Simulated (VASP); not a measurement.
# Si (P1) in VASP: a series of runs

The runs below take Si through single point, with PBEsol.

All numbers are computed with VASP 6.6.1; they aren't measurements. Logs are shortened: lines on timing, memory, paths and dates and some standing lists are left out, and cuts for length are marked.

### 1 The cell of the first run

The typed cell holds 16 atoms: a = 8.045 Å, b = 8.045 Å, c = 8.045 Å, α = 60.00°, β = 60.00°, γ = 60.00°.

### 2 Single point, PBEsol

Input file INCAR:

```
SYSTEM = Si
PREC = Accurate
ENCUT = 520
EDIFF = 1E-7
ISMEAR = -1
SIGMA = 0.3
LREAL = Auto
LASPH = .True.
NELM = 100
ALGO = Normal
ISIF = 2
LWAVE = .False.
LCHARG = .False.
GGA = PS
NBANDS = 46
```

Input file KPOINTS:

```
regular mesh
0
Gamma
  2 2 2
  0 0 0
```

Input file POSCAR:

```
Si
1.0
    0.0000000000      5.6889540000      5.6889540000
    5.6889540000      0.0000000000      5.6889540000
    5.6889540000      5.6889540000      0.0000000000
Si
16
Direct
   -0.0532523202      0.0260416941      0.0046845167
    0.1822215472      0.0570315738      0.1199605411
    0.0077782313      0.0230534471      0.4723451798
    0.1264028502      0.1219029017      0.6167741908
    0.0439623875      0.4458816155      0.0223063853
    0.0508793005      0.6770576806      0.1312104123
   -0.0249870187      0.4799564208      0.4780052713
    0.0276764410      0.6430092421      0.6819091875
    0.5384381733     -0.0077958092     -0.0137547254
    0.5830773109      0.1714199130      0.1481994757
    0.5223192172     -0.0084110365      0.5257117565
    0.6578274319      0.1262534378      0.6083455764
    0.4719145207      0.5208514606      0.0240993336
    0.6801513951      0.6102967259      0.1194859371
    0.4754301054      0.5219412918      0.4843069570
    0.6185144053      0.6019208452      0.6432816999
```

Potentials or basis: VASP PAW PBE potentials, release 64 (Si).

Started as:

```console
$ cat potpaw_PBE.64/Si/POTCAR > POTCAR
$ mpirun -np 1 vasp_std > vasp.out
```

OUTCAR:

```text
SYSTEM = Si
   PREC = Accurate
   ENCUT = 520
   EDIFF = 1E-7
   ISMEAR = -1
   LREAL = Auto
   LASPH = .True.
   NELM = 100
   ISIF = 2
   GGA = PS

 ion  position               nearest neighbor table
   1  0.947  0.026  0.005-   6 2.29  10 2.41   4 2.57   2 2.64
   2  0.182  0.057  0.120-   9 2.37   3 2.39   5 2.56   1 2.64
   3  0.008  0.023  0.472-  12 2.30   4 2.38   2 2.39   8 2.62
   4  0.126  0.122  0.617-   7 2.38   3 2.38   1 2.57  11 2.62
   5  0.044  0.446  0.022-  14 2.41   8 2.42   6 2.45   2 2.56
   6  0.051  0.677  0.131-   1 2.29   7 2.35   5 2.45  13 2.78
[... 8 lines left out ...]
  15  0.475  0.522  0.484-  14 2.47  16 2.53  12 2.63   8 2.96
  16  0.619  0.602  0.643-   7 2.37  13 2.52  15 2.53  11 2.58

  LATTYP: Found a face centered cubic cell.
 ALAT       =    11.3779080000

  Lattice vectors:

 A1 = (   0.0000000000,   5.6889540000,   5.6889540000)
 A2 = (   5.6889540000,   0.0000000000,   5.6889540000)
 A3 = (   5.6889540000,   5.6889540000,   0.0000000000)

Analysis of symmetry for initial positions (statically):
=====================================================================
 Subroutine PRICEL returns:
 Original cell was already a primitive cell.

 Routine SETGRP: Setting up the symmetry group for a
 face centered cubic supercell.

 Subroutine GETGRP returns: Found  1 space group operations
 (whereof  1 operations were pure point group operations)
 out of a pool of 48 trial point group operations.

The static configuration has the point symmetry C_1 .

Analysis of symmetry for dynamics (positions and initial velocities):
=====================================================================
 Subroutine PRICEL returns:
 Original cell was already a primitive cell.

 Routine SETGRP: Setting up the symmetry group for a
 face centered cubic supercell.

 Subroutine GETGRP returns: Found  1 space group operations
 (whereof  1 operations were pure point group operations)
 out of a pool of 48 trial point group operations.

The dynamic configuration has the point symmetry C_1 .

 Subroutine INISYM returns: Found  1 space group operations
 (whereof  1 operations are pure point group operations),
 and found     1 'primitive' translations

----------------------------------------------------------------------------------------

                                     Primitive cell

  volume of cell :     368.2369

  direct lattice vectors                    reciprocal lattice vectors
     0.000000000  5.688954000  5.688954000    -0.087889619  0.087889619  0.087889619
     5.688954000  0.000000000  5.688954000     0.087889619 -0.087889619  0.087889619
     5.688954000  5.688954000  0.000000000     0.087889619  0.087889619 -0.087889619

  length of vectors
     8.045395903  8.045395903  8.045395903     0.152229286  0.152229286  0.152229286

  position of ions in fractional coordinates (direct lattice)
     0.946747680  0.026041694  0.004684517
     0.182221547  0.057031574  0.119960541
     0.007778231  0.023053447  0.472345180
     0.126402850  0.121902902  0.616774191
     0.043962388  0.445881615  0.022306385
     0.050879301  0.677057681  0.131210412
[... 8 lines left out ...]
     0.475430105  0.521941292  0.484306957
     0.618514405  0.601920845  0.643281700

  ion indices of the primitive-cell ions
   primitive index   ion index
                 1           1
                 2           2
                 3           3
                 4           4
                 5           5
                 6           6
[... 8 lines left out ...]
                15          15
                16          16

----------------------------------------------------------------------------------------

 KPOINTS: regular mesh

Automatic generation of k-mesh.
 Grid dimensions read from file:
 generate k-points for:    2    2    2

 Generating k-lattice:

  Cartesian coordinates                     Fractional coordinates (reciprocal lattice)
    -0.043944810  0.043944810  0.043944810     0.500000000  0.000000000  0.000000000
     0.043944810 -0.043944810  0.043944810     0.000000000  0.500000000  0.000000000
     0.043944810  0.043944810 -0.043944810     0.000000000  0.000000000  0.500000000

  Length of vectors
     0.076114643  0.076114643  0.076114643

  Shift w.r.t. Gamma in fractional coordinates (k-lattice)
     0.000000000  0.000000000  0.000000000

 Subroutine IBZKPT returns following result:
 ===========================================

 Found      8 irreducible k-points:

 Following reciprocal coordinates:
            Coordinates               Weight
  0.000000  0.000000  0.000000      1.000000
  0.500000  0.000000  0.000000      1.000000
  0.000000  0.500000  0.000000      1.000000
  0.000000  0.000000  0.500000      1.000000
  0.500000  0.500000  0.500000      1.000000
  0.500000  0.500000  0.000000      1.000000
  0.000000  0.500000  0.500000      1.000000
  0.500000  0.000000  0.500000      1.000000
   k-points           NKPTS =      8   k-points in BZ     NKDIM =      8   number of bands    NBANDS=     46
   number of dos      NEDOS =    301   number of ions     NIONS =     16
   total plane-waves  NPLWV = 216000
   dimension x,y,z NGX =    60 NGY =   60 NGZ =   60
   dimension x,y,z NGXF=   120 NGYF=  120 NGZF=  120
   ions per type =              16
   NGX,Y,Z   is equivalent  to a cutoff of  12.40, 12.40, 12.40 a.u.
   NGXF,Y,Z  is equivalent  to a cutoff of  24.80, 24.80, 24.80 a.u.
 SYSTEM =  Si
   PREC   = accura    normal or accurate (medium, high low for compatibility)
   ISTART =      0    job   : 0-new  1-cont  2-samecut
   ICHARG =      2    charge: 1-file 2-atom 10-const
   ISPIN  =      1    spin polarized calculation?
   LNONCOLLINEAR =      F non collinear calculations
   LSORBIT =      F    spin-orbit coupling
   LASPH  =      T    aspherical Exc in radial PAW
   ENCUT  =  520.0 eV  38.22 Ry    6.18 a.u.  14.96 14.96 14.96*2*pi/ulx,y,z
   NELM   =    100;   NELMIN=  2; NELMDL= -5     # of ELM steps
   EDIFF  = 0.1E-06   stopping-criterion for ELM
   LREAL  =      T    real-space projection
   EDIFFG = 0.1E-05   stopping-criterion for IOM
   NSW    =      0    number of steps for IOM
   IBRION =     -1    ionic relax: 0-MD 1-quasi-New 2-CG
   NFREE  =      0    steps in history (QN), initial steepest desc. (CG)
   ISIF   =      2    stress and relaxation
   ISYM   =      2    0-nonsym 1-usesym 2-fastsym
   POTIM  = 0.5000    time-step for ionic-motion
   TEBEG  =    0.0;   TEEND  =   0.0 temperature during run
   PSTRESS=    0.0 pullay stress
   NELECT =      64.0000    total number of electrons
   NUPDOWN=      -1.0000    fix difference up-down
   EMIN   =  10.00;   EMAX   =-10.00  energy-range for DOS
   EFERMI =   0.00;   METHOD = LEGACY
   ISMEAR =    -1;   SIGMA  =   0.30  broadening in eV -4-tet -1-fermi 0-gaus
   EFERMI_NEDOS =   21; number of points for ismear=-14 and -15
   IALGO  =     38    algorithm
   IMIX   =      4    mixing-type and parameters
     AMIX     =   0.40;   BMIX     =  1.00
     AMIX_MAG =   1.60;   BMIX_MAG =  1.00
  volume/ion in A,a.u.               =      23.01       155.31
  Fermi-wavevector in a.u.,A,eV,Ry     =   0.913606  1.726465 11.356462  0.834676
  Thomas-Fermi vector in A             =   2.038137
   LORBIT       =      0    0 simple, 1 ext, 2 COOP (PROOUT), +10 PAW based schemes
   GGA     = PS    functional components
   LHFCALC =     F    Hartree Fock is set to
   AEXX    =    0.0000 exact exchange contribution
   IVDW    =     0    specifies the selected vdW correction
   LEPSILON=     F    determine dielectric tensor
   LRPA    =     F    only Hartree local field effects (RPA)
 non-spin polarized calculation
  energy-cutoff  :      520.00
  volume of cell :      368.24
 maximum number of plane-waves:      9922
 NGX is ok and might be reduce to    60
   NGX = 29   NGY = 29   NGZ = 29

 number of electron      63.9999999 magnetization

 Free energy of the ion-electron system (eV)
  ---------------------------------------------------
  ext. energy  EPLUGINS =         0.00000000
  ---------------------------------------------------
  free energy    TOTEN  =       -85.58264248 eV

  energy without entropy =      -83.91121498  energy(sigma->0) =      -84.74692873

 E-fermi :   4.6560     XC(G=0):  -9.0795

 val. band max:        4.5310896204   @ k =   0.0000   0.5000   0.0000
 cond. band min:       4.6822926564   @ k =   0.0000   0.0000   0.0000
 fundamental gap:      0.1512030360
 Fermi energy:         4.6560059665

 k-point     1 :       0.0000    0.0000    0.0000
  band No.  band energies     occupation
      1      -6.7098      2.00000
      2      -4.8989      2.00000
      3      -4.6905      2.00000
      4      -4.6147      2.00000
      5      -4.4635      2.00000
      6      -3.3840      2.00000
[... 36 lines left out ...]
     43       6.1200      0.01508
     44       6.7650      0.00177

 k-point     2 :       0.5000    0.0000    0.0000
  band No.  band energies     occupation
      1      -6.2265      2.00000
      2      -5.7265      2.00000
      3      -4.7351      2.00000
      4      -4.4857      2.00000
      5      -4.3896      2.00000
      6      -4.2187      2.00000
[... 36 lines left out ...]
     43       7.7799      0.00006
     44       7.8868      0.00004

 k-point     3 :       0.0000    0.5000    0.0000
  band No.  band energies     occupation
      1      -6.1164      2.00000
      2      -5.9107      2.00000
      3      -4.7165      2.00000
      4      -4.4358      2.00000
      5      -4.3334      2.00000
      6      -4.2000      2.00000
[... 36 lines left out ...]
     43       7.7580      0.00006
     44       7.8814      0.00004

 k-point     4 :       0.0000    0.0000    0.5000
  band No.  band energies     occupation
      1      -6.1271      2.00000
      2      -5.8897      2.00000
      3      -4.6690      2.00000
      4      -4.5504      2.00000
      5      -4.2799      2.00000
      6      -4.2003      2.00000
[... 36 lines left out ...]
     43       7.7212      0.00007
     44       7.8656      0.00005

 k-point     5 :       0.5000    0.5000    0.5000
  band No.  band energies     occupation
      1      -6.1407      2.00000
      2      -5.8995      2.00000
      3      -4.6975      2.00000
      4      -4.4863      2.00000
      5      -4.3694      2.00000
      6      -4.1026      2.00000
[... 36 lines left out ...]
     43       7.7434      0.00007
     44       7.7571      0.00006

 k-point     6 :       0.5000    0.5000    0.0000
  band No.  band energies     occupation
      1      -5.8704      2.00000
      2      -5.7544      2.00000
      3      -5.0611      2.00000
      4      -4.9452      2.00000
      5      -4.8472      2.00000
      6      -4.3322      2.00000
[... 36 lines left out ...]
     43       8.2530      0.00001
     44       8.3224      0.00001

 k-point     7 :       0.0000    0.5000    0.5000
  band No.  band energies     occupation
      1      -5.9497      2.00000
      2      -5.6669      2.00000
      3      -5.0602      2.00000
      4      -4.9733      2.00000
      5      -4.6802      2.00000
      6      -4.5128      2.00000
[... 36 lines left out ...]
     43       8.1847      0.00002
     44       8.2200      0.00001

 k-point     8 :       0.5000    0.0000    0.5000
  band No.  band energies     occupation
      1      -5.9091      2.00000
      2      -5.7142      2.00000
      3      -5.1193      2.00000
      4      -4.8234      2.00000
      5      -4.7562      2.00000
      6      -4.5358      2.00000
[... 36 lines left out ...]
     43       8.1768      0.00002
     44       8.3166      0.00001
 [bands above 44 left out]

------------------------ aborting loop because EDIFF is reached ----------------------------------------

  FORCE on cell =-STRESS in cart. coord.  units (eV):
  Direction    XX          YY          ZZ          XY          YZ          ZX
  --------------------------------------------------------------------------------------
  -------------------------------------------------------------------------------------
  Total      -20.1602629    -20.0349817    -18.6712623     -0.6019042     -0.7068997      0.0094005
  in kB      -87.7161398    -87.1710485    -81.2375843     -2.6188504     -3.0756798      0.0409009
  external PRESSURE =     -85.3749242 kB  Pullay stress =       0.0000000 kB

 VOLUME and BASIS-vectors are now :
 -----------------------------------------------------------------------------
  energy-cutoff  :      520.00
  volume of cell :      368.24
      direct lattice vectors                 reciprocal lattice vectors
     0.000000000  5.688954000  5.688954000    -0.087889619  0.087889619  0.087889619
     5.688954000  0.000000000  5.688954000     0.087889619 -0.087889619  0.087889619
     5.688954000  5.688954000  0.000000000     0.087889619  0.087889619 -0.087889619

 POSITION                                       TOTAL-FORCE (eV/Angst)
 -----------------------------------------------------------------------------------
      0.17480      5.41265      5.53415         0.051447      0.014065      1.447715
      1.00690      1.71910      1.36110         0.804904     -1.377254     -0.210663
      2.81830      2.73140      0.17540        -0.664063      1.189855     -0.535415
      4.20230      4.22790      1.41260         0.143027      0.741276      0.087676
      2.66350      0.37700      2.78670         0.186339     -0.568308     -0.033153
      4.59820      1.03590      4.14120        -1.757521      1.478595     -0.128436
[... 8 lines left out ...]
      5.72450      5.45990      5.67400         0.154393      0.835603     -0.249133
      7.08390      7.17830      6.94300         0.596731     -0.725973     -0.024817
 -----------------------------------------------------------------------------------
    total drift:                                0.004813     -0.000131     -0.003776

  FREE ENERGIE OF THE ION-ELECTRON SYSTEM (eV)
  ---------------------------------------------------
  free  energy   TOTEN  =       -85.5826424792 eV

  energy  without entropy=      -83.9112149774  energy(sigma->0) =      -84.74692873
```

Run time: 3.1 min. Hardware: 1 thread of Intel Xeon Platinum 8488C (Sapphire Rapids), shared host; peak memory 0.47 GiB.

Results:

- Free energy: -85.5826 eV
- Pressure: -8.5 GPa
- Largest force: 2.300 eV/Å
- Band gap on the k mesh: 0.15 eV, indirect (least direct gap 0.18 eV)

Forces on the atoms (eV/Å):
```
Si   0.051  0.014  1.448
Si   0.805 -1.377 -0.211
Si  -0.664  1.190 -0.535
Si   0.143  0.741  0.088
Si   0.186 -0.568 -0.033
Si  -1.758  1.479 -0.128
Si   1.460  0.757  0.346
Si  -1.418 -0.225  0.954
Si  -0.087  0.711  0.394
Si  -1.174  0.793 -1.076
Si  -0.775 -1.246 -1.021
Si   1.520 -0.712 -0.090
Si   0.510 -0.747  0.947
Si   0.449 -0.918 -0.807
Si   0.154  0.836 -0.249
Si   0.597 -0.726 -0.025
```

Levels at points of the mesh, in eV from the valence-band top:
```
           k point  band 30  band 31  band 32  band 33  band 34  band 35
(0.00, 0.00, 0.00)    -0.39    -0.10    -0.03     0.15     0.34     0.42
(0.50, 0.00, 0.00)    -0.62    -0.45    -0.18     0.31     0.91     0.95
(0.00, 0.50, 0.00)    -0.72    -0.45     0.00     0.60     0.79     0.95
(0.00, 0.00, 0.50)    -0.35    -0.29    -0.20     0.60     0.79     0.96
(0.50, 0.50, 0.50)    -0.57    -0.53    -0.23     0.74     0.87     0.96
(0.50, 0.50, 0.00)    -1.12    -0.87    -0.52     0.87     0.95     1.60
(0.00, 0.50, 0.50)    -1.05    -0.89    -0.53     0.74     0.83     1.51
(0.50, 0.00, 0.50)    -1.04    -0.75    -0.48     0.70     0.94     1.53
```

Caveat: the k points lie up to 0.48 Å⁻¹ apart; the PAW data sets were made with another functional, which shifts forces and pressure a little.

(Continued in part 2 of 2.)
